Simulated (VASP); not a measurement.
Computed with optB88-vdW, VASP's PBE PAW potentials (set 64) (plane waves; VASP).

VASP ran on this input.

### POSCAR
```
PtTe2
1.0
  4.0367934667   0.0000000000   0.0000000000
 -2.0183967333   3.4959653129   0.0000000000
  0.0000000000   0.0000000000   5.1720355254
Te Pt
2 1
Cart
 -0.0000020184   2.3306447073   1.3522396037
  2.0183987518   1.1653206056   3.8197959217
  4.0367934667   0.0000000000   0.0000000000
```

INCAR:
```
! general
SYSTEM   = PtTe2
PREC     = Accurate
ENCUT    = 480
LREAL    = .False.
LASPH    = .True.

! electronic loop
EDIFF    = 1E-6
NELM     = 100
ALGO     = Normal
LMAXMIX  = 6

! smearing
ISMEAR   = 1
SIGMA    = 0.1

! functional
GGA      = BO
LUSE_VDW = .True.
AGGAC    = 0.0
PARAM1   = 0.1833333333
PARAM2   = 0.22

! ions
IBRION   = 2
NSW      = 60
ISIF     = 3
EDIFFG   = -0.02

! output
LWAVE    = .False.
LCHARG   = .False.
```

### KPOINTS
```
Regular mesh
0
gamma
8 8 6
0 0 0
```

POTCAR, in this order: Te Pt (PBE.64 set). Program: vasp_std.

Energy and stress use the plane-wave basis of the starting cell. Unless said otherwise, spin-orbit coupling is left out, though it shifts the bands of the heavy elements here.

**Question.** What does the run give for the energy per atom (σ→0), volume per atom, band gap (on the k-mesh)?

**Answer.** 
```json
{
 "energy per atom (σ→0)": "-2355 meV/atom",
 "band gap (on the k-mesh)": "none (metal, semimetal or under 0.01 eV)",
 "volume_per_atom": "25.72 Å³/atom"
}
```

File OSZICAR:
```
...
DAV:   2    -0.706630258953E+01    0.14040E-02   -0.10965E-02  1556   0.102E+00    0.187E-01
DAV:   3    -0.706590073989E+01    0.40185E-03   -0.10825E-03  1675   0.339E-01    0.575E-02
DAV:   4    -0.706580934882E+01    0.91391E-04   -0.49475E-04  1647   0.131E-01    0.624E-02
DAV:   5    -0.706580777890E+01    0.15699E-05   -0.22692E-05  1745   0.375E-02    0.631E-02
DAV:   6    -0.706580911992E+01   -0.13410E-05   -0.25278E-06  1276   0.151E-02    0.288E-02
DAV:   7    -0.706580810532E+01    0.10146E-05   -0.44923E-06  1328   0.178E-02    0.604E-03
DAV:   8    -0.706580801027E+01    0.95050E-07   -0.41464E-07   750   0.457E-03
   7 F= -.70658080E+01 E0= -.70657951E+01  d E =-.247541E-02
```

The compound is PtTe2 in the 1T layered structure. This run relaxes it. Symmetry was kept, so distortions that lower it aren't found. The start is the result of an earlier pass.
